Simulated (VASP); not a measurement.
# As2O3 (Pn-3m) in VASP: further runs

The runs below take As2O3 through single point, with PBE.

All numbers are computed with VASP 6.6.1; they aren't measurements. Logs are shortened: lines on timing, memory, paths and dates and some standing lists are left out, and cuts for length are marked.

**1. The cell of the first run**

The structure is cubic, space group Pn-3m (No. 224). The conventional cell has a = 5.040 Å, b = 5.040 Å, c = 5.040 Å, α = 90.00°, β = 90.00°, γ = 90.00°. As (site symmetry -3m) has 6 O at 2.18 Å within 2.9 Å. O (site symmetry -42m) has 4 As at 2.18 Å and 4 O at 2.52 Å within 2.9 Å.

**2. Single point, PBE**

Input file INCAR:

```
SYSTEM = As2O3
PREC = Accurate ; ENCUT = 600
EDIFF = 1E-6 ; ISMEAR = -1
SIGMA = 0.06122561905347299 ; LREAL = .False.
LASPH = .True. ; NELM = 120
ALGO = Normal ; ISIF = 2
LWAVE = .False. ; LCHARG = .False.
GGA = PE ; NBANDS = 39
GGA_COMPAT = .False.
```

Input file KPOINTS:

```
Automatic mesh
0
Gamma
  11 11 11
  0 0 0
```

Input file POSCAR:

```
As2O3
1.0
    5.0395451275      0.0000000000      0.0000000000
    0.0000000000      5.0395451275      0.0000000000
    0.0000000000      0.0000000000      5.0395451275
As O
4 6
Direct
    0.2500000000      0.2500000000      0.2500000000
    0.7500000000      0.7500000000      0.2500000000
    0.7500000000      0.2500000000      0.7500000000
    0.2500000000      0.7500000000      0.7500000000
    0.5000000000      0.0000000000      0.0000000000
    0.0000000000      0.5000000000      0.0000000000
    0.0000000000      0.0000000000      0.5000000000
    0.5000000000      0.5000000000      0.0000000000
    0.5000000000      0.0000000000      0.5000000000
    0.0000000000      0.5000000000      0.5000000000
```

Potentials or basis: VASP PAW PBE potentials, release 64 (As, O).

Started as:

```console
$ cat potpaw_PBE.64/As/POTCAR potpaw_PBE.64/O/POTCAR > POTCAR
$ mpirun -np 1 vasp_std > vasp.out
```

OUTCAR:

```text
SYSTEM = As2O3
   PREC = Accurate
   ENCUT = 600
   EDIFF = 1E-6
   ISMEAR = -1
   LREAL = .False.
   LASPH = .True.
   NELM = 120
   ISIF = 2
   GGA = PE

 ion  position               nearest neighbor table
   1  0.250  0.250  0.250-   5 2.18   6 2.18   7 2.18   8 2.18   9 2.18  10 2.18
   2  0.750  0.750  0.250-   5 2.18   6 2.18   7 2.18   8 2.18   9 2.18  10 2.18
   3  0.750  0.250  0.750-   5 2.18   6 2.18   7 2.18   8 2.18   9 2.18  10 2.18
   4  0.250  0.750  0.750-   5 2.18   6 2.18   7 2.18   8 2.18   9 2.18  10 2.18
   5  0.500  0.000  0.000-   1 2.18   2 2.18   3 2.18   4 2.18
   6  0.000  0.500  0.000-   1 2.18   2 2.18   3 2.18   4 2.18
   7  0.000  0.000  0.500-   1 2.18   2 2.18   3 2.18   4 2.18
   8  0.500  0.500  0.000-   1 2.18   2 2.18   3 2.18   4 2.18
   9  0.500  0.000  0.500-   1 2.18   2 2.18   3 2.18   4 2.18
  10  0.000  0.500  0.500-   1 2.18   2 2.18   3 2.18   4 2.18

  LATTYP: Found a simple cubic cell.
 ALAT       =     5.0395451275

  Lattice vectors:

 A1 = (   5.0395451275,   0.0000000000,   0.0000000000)
 A2 = (   0.0000000000,   5.0395451275,   0.0000000000)
 A3 = (   0.0000000000,   0.0000000000,   5.0395451275)

Analysis of symmetry for initial positions (statically):
=====================================================================
 Subroutine PRICEL returns:
 Original cell was already a primitive cell.

 Routine SETGRP: Setting up the symmetry group for a
 simple cubic supercell.

 Subroutine GETGRP returns: Found 48 space group operations
 (whereof 24 operations were pure point group operations)
 out of a pool of 48 trial point group operations.

The static configuration has the point symmetry T_d .
 The point group associated with its full space group is O_h .

Analysis of symmetry for dynamics (positions and initial velocities):
=====================================================================
 Subroutine PRICEL returns:
 Original cell was already a primitive cell.

 Routine SETGRP: Setting up the symmetry group for a
 simple cubic supercell.

 Subroutine GETGRP returns: Found 48 space group operations
 (whereof 24 operations were pure point group operations)
 out of a pool of 48 trial point group operations.

The dynamic configuration has the point symmetry T_d .
 The point group associated with its full space group is O_h .

 Subroutine INISYM returns: Found 48 space group operations
 (whereof 24 operations are pure point group operations),
 and found     1 'primitive' translations

----------------------------------------------------------------------------------------

                                     Primitive cell

  volume of cell :     127.9894

  direct lattice vectors                    reciprocal lattice vectors
     5.039545128  0.000000000  0.000000000     0.198430607  0.000000000  0.000000000
     0.000000000  5.039545128  0.000000000     0.000000000  0.198430607  0.000000000
     0.000000000  0.000000000  5.039545128     0.000000000  0.000000000  0.198430607

  length of vectors
     5.039545128  5.039545128  5.039545128     0.198430607  0.198430607  0.198430607

  position of ions in fractional coordinates (direct lattice)
     0.250000000  0.250000000  0.250000000
     0.750000000  0.750000000  0.250000000
     0.750000000  0.250000000  0.750000000
     0.250000000  0.750000000  0.750000000
     0.500000000  0.000000000  0.000000000
     0.000000000  0.500000000  0.000000000
     0.000000000  0.000000000  0.500000000
     0.500000000  0.500000000  0.000000000
     0.500000000  0.000000000  0.500000000
     0.000000000  0.500000000  0.500000000

  ion indices of the primitive-cell ions
   primitive index   ion index
                 1           1
                 2           2
                 3           3
                 4           4
                 5           5
                 6           6
                 7           7
                 8           8
                 9           9
                10          10

----------------------------------------------------------------------------------------

 KPOINTS: Automatic mesh

Automatic generation of k-mesh.
 Grid dimensions read from file:
 generate k-points for:   11   11   11

 Generating k-lattice:

  Cartesian coordinates                     Fractional coordinates (reciprocal lattice)
     0.018039146  0.000000000  0.000000000     0.090909091  0.000000000  0.000000000
     0.000000000  0.018039146  0.000000000     0.000000000  0.090909091  0.000000000
     0.000000000  0.000000000  0.018039146     0.000000000  0.000000000  0.090909091

  Length of vectors
     0.018039146  0.018039146  0.018039146

  Shift w.r.t. Gamma in fractional coordinates (k-lattice)
     0.000000000  0.000000000  0.000000000

 Subroutine IBZKPT returns following result:
 ===========================================

 Found     56 irreducible k-points:

 Following reciprocal coordinates:
            Coordinates               Weight
  0.000000  0.000000  0.000000      1.000000
  0.090909  0.000000  0.000000      6.000000
  0.181818  0.000000  0.000000      6.000000
  0.272727  0.000000  0.000000      6.000000
  0.363636  0.000000  0.000000      6.000000
  0.454545  0.000000  0.000000      6.000000
[... 16 lines left out ...]
  0.181818  0.090909  0.090909     24.000000
  0.272727  0.090909  0.090909     24.000000
 [... further k-points ...]
   k-points           NKPTS =     56   k-points in BZ     NKDIM =     56   number of bands    NBANDS=     39
   number of dos      NEDOS =    301   number of ions     NIONS =     10
   total plane-waves  NPLWV =  64000
   dimension x,y,z NGX =    40 NGY =   40 NGZ =   40
   dimension x,y,z NGXF=    80 NGYF=   80 NGZF=   80
   ions per type =               4   6
   NGX,Y,Z   is equivalent  to a cutoff of  13.20, 13.20, 13.20 a.u.
   NGXF,Y,Z  is equivalent  to a cutoff of  26.39, 26.39, 26.39 a.u.
 SYSTEM =  As2O3
   PREC   = accura    normal or accurate (medium, high low for compatibility)
   ISTART =      0    job   : 0-new  1-cont  2-samecut
   ICHARG =      2    charge: 1-file 2-atom 10-const
   ISPIN  =      1    spin polarized calculation?
   LNONCOLLINEAR =      F non collinear calculations
   LSORBIT =      F    spin-orbit coupling
   LASPH  =      T    aspherical Exc in radial PAW
   ENCUT  =  600.0 eV  44.10 Ry    6.64 a.u.  10.07 10.07 10.07*2*pi/ulx,y,z
   NELM   =    120;   NELMIN=  2; NELMDL= -5     # of ELM steps
   EDIFF  = 0.1E-05   stopping-criterion for ELM
   LREAL  =      F    real-space projection
[... 7 lines left out ...]
   TEBEG  =    0.0;   TEEND  =   0.0 temperature during run
   PSTRESS=    0.0 pullay stress
   NELECT =      56.0000    total number of electrons
   NUPDOWN=      -1.0000    fix difference up-down
   EMIN   =  10.00;   EMAX   =-10.00  energy-range for DOS
   EFERMI =   0.00;   METHOD = LEGACY
   ISMEAR =    -1;   SIGMA  =   0.06  broadening in eV -4-tet -1-fermi 0-gaus
   EFERMI_NEDOS =   21; number of points for ismear=-14 and -15
   IALGO  =     38    algorithm
   IMIX   =      4    mixing-type and parameters
     AMIX     =   0.40;   BMIX     =  1.00
     AMIX_MAG =   1.60;   BMIX_MAG =  1.00
  volume/ion in A,a.u.               =      12.80        86.37
  Fermi-wavevector in a.u.,A,eV,Ry     =   1.242833  2.348614 21.016025  1.544634
  Thomas-Fermi vector in A             =   2.377170
   LORBIT       =      0    0 simple, 1 ext, 2 COOP (PROOUT), +10 PAW based schemes
   GGA     = PE    functional components
   LHFCALC =     F    Hartree Fock is set to
   AEXX    =    0.0000 exact exchange contribution
   IVDW    =     0    specifies the selected vdW correction
   LEPSILON=     F    determine dielectric tensor
   LRPA    =     F    only Hartree local field effects (RPA)
 non-spin polarized calculation
  energy-cutoff  :      600.00
  volume of cell :      127.99
 maximum number of plane-waves:      4337
   NGX = 21   NGY = 21   NGZ = 21

 number of electron      56.0000029 magnetization

 Free energy of the ion-electron system (eV)
  ---------------------------------------------------
  ext. energy  EPLUGINS =         0.00000000
  ---------------------------------------------------
  free energy    TOTEN  =       -52.24718468 eV

  energy without entropy =      -52.20351965  energy(sigma->0) =      -52.22535216

 E-fermi :   4.6441     XC(G=0): -10.5419

 val. band max:        4.6427475570   @ k =   0.4545   0.2727   0.0909
 cond. band min:       4.6481290999   @ k =   0.3636   0.2727   0.0000
 fundamental gap:      0.0053815429
 Fermi energy:         4.6441164660

 k-point     1 :       0.0000    0.0000    0.0000
  band No.  band energies     occupation
      1     -15.3935      2.00000
      2     -13.9167      2.00000
      3     -13.9167      2.00000
      4     -12.5369      2.00000
      5     -12.5369      2.00000
      6     -12.3285      2.00000
[... 31 lines left out ...]
     38      10.7257      0.00000
     39      12.0515      0.00000

 k-point     2 :       0.0909    0.0000    0.0000
  band No.  band energies     occupation
      1     -15.3680      2.00000
      2     -13.9492      2.00000
      3     -13.8937      2.00000
      4     -12.5719      2.00000
      5     -12.5368      2.00000
      6     -12.3453      2.00000
[... 31 lines left out ...]
     38      10.9351      0.00000
     39      11.9347      0.00000

 k-point     3 :       0.1818    0.0000    0.0000
  band No.  band energies     occupation
      1     -15.2927      2.00000
      2     -14.0450      2.00000
      3     -13.8259      2.00000
      4     -12.6718      2.00000
      5     -12.5363      2.00000
      6     -12.3870      2.00000
[... 832 lines left out ...]
 k-point    23 :       0.1818    0.0909    0.0909
  band No.  band energies     occupation
      1     -15.2428      2.00000
      2     -14.0209      2.00000
      3     -13.8612      2.00000
      4     -12.6914      2.00000
      5     -12.5887      2.00000
      6     -12.4250      2.00000
[... 31 lines left out ...]
     38      11.6193      0.00000
     39      11.6418      0.00000

 k-point    24 :       0.2727    0.0909    0.0909
  band No.  band energies     occupation
      1     -15.1221      2.00000
      2     -14.1667      2.00000
      3     -13.7506      2.00000
      4     -12.8448      2.00000
      5     -12.5864      2.00000
      6     -12.4771      2.00000
[... 31 lines left out ...]
     38      11.4106      0.00000
     39      11.4290      0.00000

 [... further k-points ...]

------------------------ aborting loop because EDIFF is reached ----------------------------------------

  FORCE on cell =-STRESS in cart. coord.  units (eV):
  Direction    XX          YY          ZZ          XY          YZ          ZX
  --------------------------------------------------------------------------------------
  -------------------------------------------------------------------------------------
  Total        1.8812835      1.8812835      1.8812835      0.0000000     -0.0000000      0.0000000
  in kB       23.5499951     23.5499951     23.5499951      0.0000000     -0.0000000      0.0000000
  external PRESSURE =      23.5499951 kB  Pullay stress =       0.0000000 kB

 VOLUME and BASIS-vectors are now :
 -----------------------------------------------------------------------------
  energy-cutoff  :      600.00
  volume of cell :      127.99
      direct lattice vectors                 reciprocal lattice vectors
     5.039545128  0.000000000  0.000000000     0.198430607  0.000000000  0.000000000
     0.000000000  5.039545128  0.000000000     0.000000000  0.198430607  0.000000000
     0.000000000  0.000000000  5.039545128     0.000000000  0.000000000  0.198430607

 POSITION                                       TOTAL-FORCE (eV/Angst)
 -----------------------------------------------------------------------------------
      1.25989      1.25989      1.25989         0.000000     -0.000000     -0.000000
      3.77966      3.77966      1.25989         0.000000     -0.000000     -0.000000
      3.77966      1.25989      3.77966         0.000000      0.000000      0.000000
      1.25989      3.77966      3.77966         0.000000     -0.000000      0.000000
      2.51977      0.00000      0.00000        -0.000000      0.000000      0.000000
      0.00000      2.51977      0.00000         0.000000      0.000000     -0.000000
      0.00000      0.00000      2.51977        -0.000000      0.000000     -0.000000
      2.51977      2.51977      0.00000         0.000000      0.000000      0.000000
      2.51977      0.00000      2.51977        -0.000000      0.000000      0.000000
      0.00000      2.51977      2.51977        -0.000000     -0.000000     -0.000000
 -----------------------------------------------------------------------------------
    total drift:                               -0.000000      0.000000     -0.000000

  FREE ENERGIE OF THE ION-ELECTRON SYSTEM (eV)
  ---------------------------------------------------
  free  energy   TOTEN  =       -52.2471846788 eV

  energy  without entropy=      -52.2035196461  energy(sigma->0) =      -52.22535216
```

Run time: 4.5 min. Hardware: 1 thread of Intel Xeon 8259CL, shared host; peak memory 0.4 GiB.

What came out:

```
Free energy            : -52.2472 eV
Pressure               : 2.4 GPa
Band gap on the k mesh : zero (bands 28 and 29 overlap by 1.71 eV)
```

Levels at points of the mesh, in eV from the Fermi level:
| k point | band 25 | band 26 | band 27 | band 28 | band 29 | band 30 | band 31 | band 32 |
| --- | --- | --- | --- | --- | --- | --- | --- | --- |
| (0.00, 0.00, 0.00) | -1.12 | -1.12 | -0.96 | -0.96 | -0.96 | 2.67 | 2.67 | 2.67 |

**3. Single point, PBE**

Input file INCAR:

```
ALGO     = Normal         # electronic algorithm
EDIFF    = 1E-6           # SCF threshold, eV
ENCUT    = 600            # plane-wave cutoff, eV
GGA      = PE             # functional
GGA_COMPAT= F            
ISIF     = 2              # what is computed and relaxed
ISMEAR   = -1             # smearing method
LASPH    = T              # aspherical terms in the spheres
LCHARG   = F              # write CHGCAR
LREAL    = F              # projectors in reciprocal space
LWAVE    = F              # write WAVECAR
NBANDS   = 39             # bands
NELM     = 120            # most SCF steps
PREC     = Accurate       # precision mode
SIGMA    = 0.06122561905347299 # smearing width, eV
```

Input file KPOINTS:

```
k-points
0
Gamma
  11 11 11
```

POSCAR is that of step 2.

Potentials or basis: VASP PAW PBE potentials, release 64 (As, O).

Started as:

```console
$ cat potpaw_PBE.64/As/POTCAR potpaw_PBE.64/O/POTCAR > POTCAR
$ mpirun -np 1 vasp_std > vasp.out
```

Wall time 4.6 min (1 thread of Intel Xeon 8259CL, shared host); peak memory 0.4 GiB.

Results (log left out):

```yaml
Free_energy: -52.2472 eV
Pressure: 2.4 GPa
Band_gap_on_the_k_mesh: zero (bands 28 and 29 overlap by 1.71 eV)
```

Levels at points of the mesh, in eV from the Fermi level:
```
           k point  band 26  band 27  band 28  band 29  band 30  band 31
(0.00, 0.00, 0.00)    -1.12    -0.96    -0.96    -0.96     2.67     2.67
```
